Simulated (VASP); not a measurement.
# GaF (P4/mmm) in VASP: further runs

One crystal, GaF, is run at these levels: RPBE, RPBE+D3, RPBE+D3(BJ), RPBE+D4; tasks: relaxation of cell and atoms.

Program: VASP 6.6.1. These are calculated values, not measurements. Logs are shortened: lines on timing, memory, paths and dates and some standing lists are left out, and cuts for length are marked.

### Step 1. Starting point

The structure is tetragonal, space group P4/mmm (No. 123). The conventional cell has a = 2.888 Å, b = 2.888 Å, c = 3.916 Å, α = 90.00°, β = 90.00°, γ = 90.00°. Ga (site symmetry 4/mmm) has 8 F at 2.83 Å and 4 Ga at 2.89 Å as nearest neighbours. F (site symmetry 4/mmm) has 8 Ga at 2.83 Å and 4 F at 2.89 Å as nearest neighbours.

The cell was built by a generator and needn't be a form met in nature.

### Step 2. Relaxation of cell and atoms, RPBE

Contents of INCAR:

```
SYSTEM = GaF
ALGO     = Normal         ! electronic algorithm
EDIFF    = 1E-6           ! SCF threshold, eV
EDIFFG   = -0.01          ! ionic threshold
ENCUT    = 600            ! plane-wave cutoff, eV
GGA      = RP             ! functional
IBRION   = 2              ! ionic algorithm
ISIF     = 3              ! what is computed and relaxed
ISMEAR   = -1             ! smearing method
LASPH    = .True.         ! aspherical terms in the spheres
LCHARG   = .False.        ! write CHGCAR
LREAL    = .False.        ! projectors in reciprocal space
LWAVE    = .False.        ! write WAVECAR
NELM     = 100            ! most SCF steps
NSW      = 40             ! ionic steps
PREC     = Accurate       ! precision mode
SIGMA    = 0.05           ! smearing width, eV
```

Contents of KPOINTS:

```
k-points
0
Gamma
  9 9 7
  0 0 0
```

Contents of POSCAR:

```
GaF
1.0
    2.8876551000      0.0000000000      0.0000000000
    0.0000000000      2.8876551000      0.0000000000
    0.0000000000      0.0000000000      3.9161309000
Ga F
1 1
Direct
    0.0000000000      0.0000000000      0.0000000000
    0.5000000000      0.5000000000      0.5000000000
```

Potentials or basis: VASP PAW PBE potentials, release 64 (Ga_d, F).

Run with:

```
> cat potpaw_PBE.64/Ga_d/POTCAR potpaw_PBE.64/F/POTCAR > POTCAR
> mpirun -np 1 vasp_std > vasp.out
```

OUTCAR:

```text
SYSTEM = GaF
   EDIFF = 1E-6
   EDIFFG = -0.01
   ENCUT = 600
   GGA = RP
   IBRION = 2
   ISIF = 3
   ISMEAR = -1
   LASPH = .True.
   LREAL = .False.
   NELM = 100
   NSW = 40
   PREC = Accurate

 ion  position               nearest neighbor table
   1  0.000  0.000  0.000-
   2  0.500  0.500  0.500-

  LATTYP: Found a simple tetragonal cell.
 ALAT       =     2.8876551000
 C/A-ratio  =     1.3561629642

  Lattice vectors:

 A1 = (   2.8876551000,   0.0000000000,   0.0000000000)
 A2 = (   0.0000000000,   2.8876551000,   0.0000000000)
 A3 = (   0.0000000000,   0.0000000000,   3.9161309000)

Analysis of symmetry for initial positions (statically):
=====================================================================
 Subroutine PRICEL returns:
 Original cell was already a primitive cell.

 Routine SETGRP: Setting up the symmetry group for a
 simple tetragonal supercell.

 Subroutine GETGRP returns: Found 16 space group operations
 (whereof 16 operations were pure point group operations)
 out of a pool of 16 trial point group operations.

The static configuration has the point symmetry D_4h.

Analysis of symmetry for dynamics (positions and initial velocities):
=====================================================================
 Subroutine PRICEL returns:
 Original cell was already a primitive cell.

 Routine SETGRP: Setting up the symmetry group for a
 simple tetragonal supercell.

 Subroutine GETGRP returns: Found 16 space group operations
 (whereof 16 operations were pure point group operations)
 out of a pool of 16 trial point group operations.

The dynamic configuration has the point symmetry D_4h.

 Subroutine INISYM returns: Found 16 space group operations
 (whereof 16 operations are pure point group operations),
 and found     1 'primitive' translations

----------------------------------------------------------------------------------------

                                     Primitive cell

  volume of cell :      32.6549

  direct lattice vectors                    reciprocal lattice vectors
     2.887655100  0.000000000  0.000000000     0.346301745  0.000000000  0.000000000
     0.000000000  2.887655100  0.000000000     0.000000000  0.346301745  0.000000000
     0.000000000  0.000000000  3.916130900     0.000000000  0.000000000  0.255354079

  length of vectors
     2.887655100  2.887655100  3.916130900     0.346301745  0.346301745  0.255354079

  position of ions in fractional coordinates (direct lattice)
     0.000000000  0.000000000  0.000000000
     0.500000000  0.500000000  0.500000000

  ion indices of the primitive-cell ions
   primitive index   ion index
[... 111 lines left out ...]
   NGX = 11   NGY = 11   NGZ = 15

--------------------------------------- Ionic step        1  -------------------------------------------

 number of electron      19.9999993 magnetization

 Free energy of the ion-electron system (eV)
  ---------------------------------------------------
  ext. energy  EPLUGINS =         0.00000000
  ---------------------------------------------------
  free energy    TOTEN  =        -6.60450001 eV

  energy without entropy =       -6.60380495  energy(sigma->0) =       -6.60415248

------------------------ aborting loop because EDIFF is reached ----------------------------------------

  FORCE on cell =-STRESS in cart. coord.  units (eV):
  Direction    XX          YY          ZZ          XY          YZ          ZX
  --------------------------------------------------------------------------------------
  -------------------------------------------------------------------------------------
  Total        0.7357612      0.7357612     -2.2754958      0.0000000      0.0000000      0.0000000
  in kB       36.0993692     36.0993692   -111.6448739      0.0000000      0.0000000      0.0000000
  external PRESSURE =     -13.1487118 kB  Pullay stress =       0.0000000 kB
[... 89 lines left out ...]
  FREE ENERGIE OF THE ION-ELECTRON SYSTEM (eV)
  ---------------------------------------------------
  free  energy   TOTEN  =        -6.7893643542 eV

  energy  without entropy=       -6.7893588324  energy(sigma->0) =       -6.78936159

 E-fermi :   3.4029     XC(G=0): -10.0939

 val. band max:        2.9079811963   @ k =   0.4444   0.4444   0.4286
 cond. band min:       3.8636479176   @ k =   0.4444   0.0000   0.0000
 fundamental gap:      0.9556667214
 Fermi energy:         3.4028953126

 k-point     1 :       0.0000    0.0000    0.0000
  band No.  band energies     occupation
      1     -19.4193      2.00000
      2     -11.2065      2.00000
      3     -11.1718      2.00000
      4     -10.9972      2.00000
      5     -10.9972      2.00000
      6     -10.9840      2.00000
      7      -2.9805      2.00000
      8      -0.6823      2.00000
      9      -0.3120      2.00000
     10      -0.3120      2.00000
     11      11.0941      0.00000
     12      12.3560      0.00000
     13      12.3560      0.00000
     14      12.7270      0.00000
[... 379 lines left out ...]
      3     -11.0681      2.00000
      4     -11.0469      2.00000
      5     -11.0249      2.00000
      6     -11.0048      2.00000
      7      -3.3647      2.00000
      8      -0.7655      2.00000
      9      -0.2327      2.00000
     10       2.1460      2.00000
     11       4.5137      0.00000
     12       9.7137      0.00000
     13      11.8390      0.00000
     14      16.6687      0.00000

 [... further k-points ...]

[... ionic steps 4 to 10 ...]

--------------------------------------- Ionic step       11  -------------------------------------------

 number of electron      19.9999995 magnetization

------------------------ aborting loop because EDIFF is reached ----------------------------------------
[... 67 lines left out ...]
--------------------------------------- Ionic step       13  -------------------------------------------

 number of electron      19.9999998 magnetization

 Free energy of the ion-electron system (eV)
  ---------------------------------------------------
  ext. energy  EPLUGINS =         0.00000000
  ---------------------------------------------------
  free energy    TOTEN  =        -6.85644852 eV

  energy without entropy =       -6.85644852  energy(sigma->0) =       -6.85644852

 E-fermi :   2.2583     XC(G=0):  -9.4977

 val. band max:        1.4400859549   @ k =   0.4444   0.4444   0.4286
 cond. band min:       3.0416350276   @ k =   0.4444   0.0000   0.0000
 fundamental gap:      1.6015490728
 Fermi energy:         2.2583347511

 k-point     1 :       0.0000    0.0000    0.0000
  band No.  band energies     occupation
      1     -19.7887      2.00000
      2     -12.1427      2.00000
      3     -12.1400      2.00000
      4     -12.0012      2.00000
      5     -12.0012      2.00000
      6     -12.0001      2.00000
      7      -3.6461      2.00000
      8      -0.9538      2.00000
      9      -0.9207      2.00000
     10      -0.9207      2.00000
     11      10.1461      0.00000
     12      10.2616      0.00000
     13      10.2616      0.00000
     14      11.9487      0.00000
[... 420 lines left out ...]
  FREE ENERGIE OF THE ION-ELECTRON SYSTEM (eV)
  ---------------------------------------------------
  free  energy   TOTEN  =        -6.8564485239 eV

  energy  without entropy=       -6.8564485201  energy(sigma->0) =       -6.85644852

 reached required accuracy - stopping structural energy minimisation
```

OSZICAR:

```text
N       E                     dE             d eps       ncg     rms          rms(c)
DAV:   1     0.141291619419E+03    0.14129E+03   -0.11956E+04  1750   0.254E+03
DAV:   2     0.465100732213E+01   -0.13664E+03   -0.13025E+03  1916   0.432E+02
DAV:   3    -0.772499329171E+01   -0.12376E+02   -0.12336E+02  1872   0.110E+02
DAV:   4    -0.793199594037E+01   -0.20700E+00   -0.20695E+00  2054   0.155E+01
[... 116 lines left out ...]
DAV:   2    -0.685699877726E+01    0.26761E-02   -0.10269E-02  1710   0.117E+00    0.138E-01
DAV:   3    -0.685661387514E+01    0.38490E-03   -0.82027E-04  2016   0.357E-01    0.762E-02
DAV:   4    -0.685645931680E+01    0.15456E-03   -0.12652E-04  2004   0.168E-01    0.148E-02
DAV:   5    -0.685644866006E+01    0.10657E-04   -0.23779E-05  2132   0.705E-02    0.369E-03
DAV:   6    -0.685644852391E+01    0.13615E-06   -0.11724E-06   990   0.112E-02
  13 F= -.68564485E+01 E0= -.68564485E+01  d E =-.502376E-04
```

Wall time 72 s (1 thread of Intel Xeon 6975P-C (Granite Rapids), shared host); peak memory 0.18 GiB.

What came out:

| Item | Value |
| --- | --- |
| Free energy | -6.8564 eV |
| Relaxed volume | 16.89 Å³/atom |
| Relaxed cell | a = 3.226 Å, b = 3.226 Å, c = 3.246 Å, α = 90.00°, β = 90.00°, γ = 90.00° |
| Space group after relaxing (to 0.05 Å) | Pm-3m (No. 221) |
| Energy gained by relaxing | 126.0 meV/atom |
| Ionic steps | 13 |
| Pressure after relaxing | 0.0 GPa |
| Band gap on the k mesh | 1.60 eV, indirect (least direct gap 1.91 eV) |

Step by step:
| step | energy change (eV) | largest force (eV/Å) | pressure (GPa) | volume (Å³) |
| --- | --- | --- | --- | --- |
| 1 | 0.0000 | 0.0000 | -1.31 | 32.65 |
| 2 | -0.1209 | 0.0000 | 0.53 | 31.97 |
| 3 | -0.1849 | 0.0000 | 2.82 | 31.12 |
| 4 | -0.1489 | 0.0000 | 7.86 | 29.04 |
| 5 | -0.1910 | 0.0000 | 5.28 | 30.15 |
| 6 | -0.2487 | 0.0000 | 1.25 | 32.83 |
| 7 | -0.2501 | 0.0000 | -0.13 | 33.87 |
| 8 | -0.2509 | 0.0000 | 0.25 | 33.53 |
| 9 | -0.2509 | 0.0000 | 0.34 | 33.46 |
| 10 | -0.2515 | 0.0000 | 0.28 | 33.54 |
| 11 | -0.2519 | 0.0000 | 0.10 | 33.69 |
| 12 | -0.2519 | 0.0000 | 0.13 | 33.67 |
| 13 | -0.2519 | 0.0000 | -0.04 | 33.79 |

Final structure:
```
Ga F
1.0
     3.22626    0.00000    0.00000
     0.00000    3.22626    0.00000
     0.00000    0.00000    3.24614
Ga F
1 1
Direct
  0.00000 0.00000 0.00000
  0.50000 0.50000 0.50000
```

Levels at points of the mesh, in eV from the valence-band top:
```tsv
k point	band 6	band 7	band 8	band 9	band 10	band 11	band 12	band 13	band 14
(0.00, 0.00, 0.00)	-13.44	-5.09	-2.39	-2.36	-2.36	8.71	8.82	8.82	10.51
```

Caveat: the PAW data sets were made with another functional, which shifts forces and pressure a little; an odd mesh through Γ misses points on the zone boundary, where band edges often lie.

(Part 1 of 2 ends here.)
